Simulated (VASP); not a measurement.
# The low-index faces of Os, part 4 of 5

Aim: compare the low-index faces of Os at one level of theory.

VASP 6.6.1; PBE; plane waves and PAW (Os).

So far. Step 4 (Relaxing the slab, 8 atoms, face Os(0001)): The run ended after 11 ionic steps, 0.086 eV below its first step, once the forces on the free atoms met EDIFFG = -0.03. Step 5 (Potential and states of the slab, 8 atoms, face …): The vacuum level lies 5.29 eV above the Fermi level at the upper face; both faces agree, as the slab has next to no dipole.

## 6. Surface relaxation, 12 atoms, face Os(10-10)

System of this step: Os(10-10). The cell holds 12 atoms: 12 Os. Its edges and angles: a = 2.753 Å, b = 4.347 Å, c = 27.716 Å, α = 90.0°, β = 90.0°, γ = 90.0°. It derives from Os. 12 layers of hcp Os, cut at this functional's lattice. Vacuum lies along c.

The input, INCAR:

```
SYSTEM = Os
PREC = Normal
ENCUT = 320
EDIFF = 1E-05
NELM = 120
ISMEAR = 1
SIGMA = 0.15
LREAL = .FALSE.
ALGO = Fast
GGA = PE
NBANDS = 60
LASPH = .TRUE.
LORBIT = 11
LWAVE = .FALSE.
LCHARG = .FALSE.
KPAR = 4
IBRION = 2
NSW = 40
ISIF = 2
EDIFFG = -0.03
POTIM = 0.4
MAXMIX = 40
```

The input, POSCAR:

```
Os
1.0
    2.7531832416      0.0000000000      0.0000000000
    0.0000000000      4.3468514569      0.0000000000
    0.0000000000      0.0000000000     27.7164086853
Os
12
Direct
    0.0000000000      0.0000000000      0.2705978300
    0.5000000000      0.0000000000      0.3566236400
    0.5000000000      0.5000000000      0.2992731000
    0.0000000000      0.0000000000      0.4426494600
    0.0000000000      0.5000000000      0.3852989100
    0.5000000000      0.0000000000      0.5286752700
    0.5000000000      0.5000000000      0.4713247300
    0.0000000000      0.0000000000      0.6147010900
    0.0000000000      0.5000000000      0.5573505400
    0.5000000000      0.0000000000      0.7007269000
    0.5000000000      0.5000000000      0.6433763600
    0.0000000000      0.5000000000      0.7294021700
```

The input, KPOINTS:

```
Automatic mesh
0
Gamma
11 7 1
0 0 0
```

Potentials, in the order of the species: Os (PBE family, release 64).

Launch:

```bash
mpirun -np 4 vasp_std
```

The program printed:

```text
[banner, memory and clock lines left out]
running    4 mpi-ranks, on    1 nodes
 distrk:  each k-point on    1 cores,    4 groups
 distr:  one band on    1 cores,    1 groups

 POSCAR found type information on POSCAR Os
 POSCAR found :  1 types and      12 ions
 LDA part: xc-table for (Slater+PW92), standard interpolation
 POSCAR, INCAR and KPOINTS ok, starting setup
 FFT: planning ... GRIDC
 FFT: planning ... GRID_SOFT
 FFT: planning ... GRID
 WAVECAR not read
 entering main loop
       N       E                     dE             d eps       ncg     rms          rms(c)
DAV:   1     0.512821501658E+03    0.51282E+03   -0.32714E+04  2920   0.962E+02
DAV:   2    -0.750976092690E+02   -0.58792E+03   -0.54579E+03  3352   0.370E+02
DAV:   3    -0.134194224551E+03   -0.59097E+02   -0.55788E+02  3824   0.930E+01
DAV:   4    -0.138062042232E+03   -0.38678E+01   -0.37244E+01  4168   0.218E+01
DAV:   5    -0.138251220048E+03   -0.18918E+00   -0.18543E+00  4440   0.388E+00    0.541E+01
RMM:   6    -0.134073942287E+03    0.41773E+01   -0.11745E+01  3010   0.132E+01    0.230E+01
RMM:   7    -0.238361410699E+03   -0.10429E+03   -0.19240E+02  4779   0.364E+01    0.597E+01
RMM:   8    -0.139036567743E+03    0.99325E+02   -0.33351E+01  3627   0.197E+01    0.197E+01
RMM:   9    -0.130221058049E+03    0.88155E+01   -0.24993E+01  3711   0.110E+01    0.625E+00
RMM:  10    -0.129527114755E+03    0.69394E+00   -0.39958E+00  3348   0.650E+00    0.323E+00
RMM:  11    -0.129601982592E+03   -0.74868E-01   -0.12087E+00  3984   0.290E+00    0.228E+00
RMM:  12    -0.129613460339E+03   -0.11478E-01   -0.15183E-01  3873   0.948E-01    0.213E+00
RMM:  13    -0.129654279837E+03   -0.40819E-01   -0.95335E-02  3297   0.887E-01    0.188E+00
RMM:  14    -0.129638071529E+03    0.16208E-01   -0.43430E-02  3435   0.644E-01    0.137E+00
RMM:  15    -0.129626212970E+03    0.11859E-01   -0.15313E-02  3513   0.341E-01    0.119E+00
RMM:  16    -0.129606849931E+03    0.19363E-01   -0.88497E-03  3578   0.244E-01    0.921E-01
RMM:  17    -0.129590190611E+03    0.16659E-01   -0.21083E-02  3838   0.306E-01    0.369E-01
RMM:  18    -0.129589075339E+03    0.11153E-02   -0.40653E-03  3981   0.149E-01    0.235E-01
RMM:  19    -0.129588361844E+03    0.71350E-03   -0.21671E-03  3890   0.941E-02    0.103E-01
RMM:  20    -0.129588277562E+03    0.84283E-04   -0.89855E-04  3834   0.613E-02    0.409E-02
RMM:  21    -0.129588305620E+03   -0.28059E-04   -0.25317E-04  3378   0.345E-02    0.157E-02
RMM:  22    -0.129588323588E+03   -0.17967E-04   -0.39973E-05  2068   0.168E-02    0.130E-02
RMM:  23    -0.129588342819E+03   -0.19231E-04   -0.12418E-05  1758   0.124E-02    0.824E-03
RMM:  24    -0.129588355963E+03   -0.13144E-04   -0.66800E-06  1690   0.942E-03    0.357E-03
RMM:  25    -0.129588367096E+03   -0.11132E-04   -0.56231E-06  1673   0.713E-03    0.376E-03
RMM:  26    -0.129588377064E+03   -0.99680E-05   -0.49347E-06  1458   0.574E-03
   1 F= -.12958838E+03 E0= -.12958488E+03  d E =-.129588E+03
 curvature:   0.00 expect dE= 0.000E+00 dE for cont linesearch  0.000E+00
 trial: gam= 0.00000 g(F)=  0.225E+00 g(S)=  0.000E+00 ort = 0.000E+00 (trialstep = 0.100E+01)
 search vector abs. value=  0.225E+00
 bond charge predicted
       N       E                     dE             d eps       ncg     rms          rms(c)
DAV:   1    -0.129736171483E+03   -0.14780E+00   -0.41356E+01  2888   0.211E+01    0.117E+00
RMM:   2    -0.129768704005E+03   -0.32533E-01   -0.23801E-01  2963   0.266E+00    0.153E+00
RMM:   3    -0.129776507386E+03   -0.78034E-02   -0.96750E-02  3493   0.805E-01    0.124E+00
RMM:   4    -0.129754078239E+03    0.22429E-01   -0.33882E-02  3135   0.609E-01    0.720E-01
RMM:   5    -0.129754248458E+03   -0.17022E-03   -0.94601E-03  3521   0.312E-01    0.505E-01
RMM:   6    -0.129751775320E+03    0.24731E-02   -0.49707E-03  3498   0.182E-01    0.275E-01
RMM:   7    -0.129751419379E+03    0.35594E-03   -0.19822E-03  3651   0.106E-01    0.216E-01
RMM:   8    -0.129751340870E+03    0.78510E-04   -0.71283E-04  3908   0.569E-02    0.133E-01
RMM:   9    -0.129751328908E+03    0.11962E-04   -0.20436E-04  3011   0.285E-02    0.607E-02
RMM:  10    -0.129751335871E+03   -0.69630E-05   -0.39061E-05  2027   0.173E-02
   2 F= -.12975134E+03 E0= -.12974747E+03  d E =-.162959E+00
[... from here on, the cycles between the ionic steps are left out ...]
   3 F= -.12978387E+03 E0= -.12977913E+03  d E =-.195492E+00
   4 F= -.12978406E+03 E0= -.12977931E+03  d E =-.195683E+00
   5 F= -.12978849E+03 E0= -.12978354E+03  d E =-.443136E-02
   6 F= -.12978909E+03 E0= -.12978404E+03  d E =-.503482E-02
   7 F= -.12979052E+03 E0= -.12978549E+03  d E =-.142997E-02
   8 F= -.12979312E+03 E0= -.12978817E+03  d E =-.403018E-02
   9 F= -.12979348E+03 E0= -.12978856E+03  d E =-.438127E-02
  10 F= -.12979355E+03 E0= -.12978850E+03  d E =-.734995E-04
 trial-energy change:   -0.000073  1 .order   -0.000056   -0.000614    0.000501
 step:   1.2958(harm=  1.2958)  dis= 0.00240  next Energy=  -129.793645 (dE=-0.169E-03)
 bond charge predicted
       N       E                     dE             d eps       ncg     rms          rms(c)
DAV:   1    -0.129793648609E+03   -0.10006E-03   -0.77445E-02  2968   0.950E-01    0.417E-02
RMM:   2    -0.129793641085E+03    0.75245E-05   -0.37129E-04  2921   0.129E-01    0.112E-02
RMM:   3    -0.129793650944E+03   -0.98597E-05   -0.94463E-05  2918   0.350E-02
  11 F= -.12979365E+03 E0= -.12978867E+03  d E =-.175263E-03
 curvature:  -0.96 expect dE=-0.110E-04 dE for cont linesearch -0.757E-05
 trial: gam=-0.12835 g(F)=  0.114E-04 g(S)=  0.000E+00 ort = 0.552E-04 (trialstep = 0.214E+01)
 search vector abs. value=  0.363E-05
 reached required accuracy - stopping structural energy minimisation
```

Run time: 4.3 min. Hardware: 4 MPI ranks of Intel Xeon 6975P-C (Granite Rapids), shared host; peak memory 1.2 GiB; 17 min of CPU time.

OUTCAR, selected parts (step 6):

```text
   k-points           NKPTS =     24   k-points in BZ     NKDIM =     24   number of bands    NBANDS=     60

   ENCUT  =  320.0 eV  23.52 Ry    4.85 a.u.   4.02  6.34 40.43*2*pi/ulx,y,z

   NELECT =      96.0000    total number of electrons

 E-fermi :   2.3169

 k-point     1 :       0.0000    0.0000    0.0000
  band No.  band energies     occupation
    ...
     48       1.3209      2.00000
     49       1.3339      2.00000
     50       1.5065      2.00000
     51       1.5274      2.00000
     52       2.3040      1.14469
     53       2.3774      0.37476
     54       2.3998      0.20435
     55       2.7421     -0.00046
     56       3.3430     -0.00000
     57       3.4782     -0.00000
    ...

  Total       -8.2099751     -5.3214746     -1.3162335      0.0000000      0.0000000      0.0000000
  in kB      -39.6556937    -25.7037037     -6.3576505      0.0000000      0.0000000      0.0000000
  external PRESSURE =     -23.9056826 kB  Pullay stress =       0.0000000 kB

 POSITION                                       TOTAL-FORCE (eV/Angst)
 -----------------------------------------------------------------------------------
      0.00000      0.00000      7.62362         0.000000      0.000000     -0.003390
      1.37659      0.00000      9.87371         0.000000      0.000000      0.000430
      1.37659      2.17343      8.28228         0.000000      0.000000      0.008201
      0.00000      0.00000     12.27666         0.000000      0.000000      0.005452
      0.00000      2.17343     10.66733         0.000000      0.000000     -0.000236
      1.37659      0.00000     14.64626         0.000000      0.000000     -0.006289
      1.37659      2.17343     13.07014         0.000000      0.000000      0.006289
      0.00000      0.00000     17.04908         0.000000      0.000000      0.000236
      0.00000      2.17343     15.43975         0.000000      0.000000     -0.005452
      1.37659      0.00000     19.43413         0.000000      0.000000     -0.008201
      1.37659      2.17343     17.84270         0.000000      0.000000     -0.000430
      0.00000      2.17343     20.09279         0.000000      0.000000      0.003390
 -----------------------------------------------------------------------------------
    total drift:                                0.000000     -0.000000      0.000000

  FREE ENERGIE OF THE ION-ELECTRON SYSTEM (eV)
  ---------------------------------------------------
  free  energy   TOTEN  =      -129.7936509442 eV

  energy  without entropy=     -129.7787186836  energy(sigma->0) =     -129.78867352

[... 1 part as in an earlier step ...]

[... 15 further parts left out ...]
```

The run keeps the 8 symmetry operations of its start, so it cannot find a distortion of lower symmetry.

The steps of the relaxation:

```
step  energy less that of the first step (eV)  largest force (eV/Å)
   1                                   0.0000                1.4619
   2                                  -0.1630                0.6757
   3                                  -0.1955                0.1440
   4                                  -0.1957                0.1714
   5                                  -0.2001                0.0758
   6                                  -0.2007                0.0860
   7                                  -0.2021                0.0648
   8                                  -0.2047                0.0342
   9                                  -0.2051                0.0440
  10                                  -0.2052                0.0391
  11                                  -0.2053                0.0082
```

The atoms that moved most (Å):

```
atom     dx     dy      dz  length
 Os1  0.000  0.000   0.124   0.124
Os12  0.000  0.000  -0.124   0.124
 Os3  0.000  0.000  -0.012   0.012
Os10  0.000  0.000   0.012   0.012
 Os8  0.000  0.000   0.012   0.012
 Os5  0.000  0.000  -0.012   0.012
 Os2  0.000  0.000  -0.011   0.011
Os11  0.000  0.000   0.011   0.011
```

The relaxed structure:

```
Os
1.0
     2.75318    0.00000    0.00000
     0.00000    4.34685    0.00000
     0.00000    0.00000   27.71641
Os
12
Direct
  0.00000 0.00000 0.27506
  0.50000 0.00000 0.35624
  0.50000 0.50000 0.29882
  0.00000 0.00000 0.44294
  0.00000 0.50000 0.38487
  0.50000 0.00000 0.52843
  0.50000 0.50000 0.47157
  0.00000 0.00000 0.61513
  0.00000 0.50000 0.55706
  0.50000 0.00000 0.70118
  0.50000 0.50000 0.64376
  0.00000 0.50000 0.72494
```

This step gave:

| Item | Value |
| --- | --- |
| electronic cycles | 85 |
| electrons | 96 |
| free energy (TOTEN) | -129.7937 eV |
| energy at zero smearing | -129.7887 eV |
| Fermi energy | 2.317 eV |

The run ended after 11 ionic steps, 0.205 eV below its first step, once the forces on the free atoms met EDIFFG = -0.03.

[end of part 4 of 5]

[Lines on the potential files, build, host, timing and source positions are cut from VASP's logs without a mark.]

[Logs are printed without paths, hosts, clocks, repeated set-up lines and the standing remarks that a program may print on its own settings, such as how far it seeks lower states.]

[Hosts, paths, dates, database ids (printed as entryN), source tags and the programs' standing remarks are cut or masked in the printed files.]

[Runs that stopped without an error message from VASP are left out.]

[In band tables of VASP the shares of atoms and orbitals are scaled to a sum of 1 inside the atoms' spheres.]
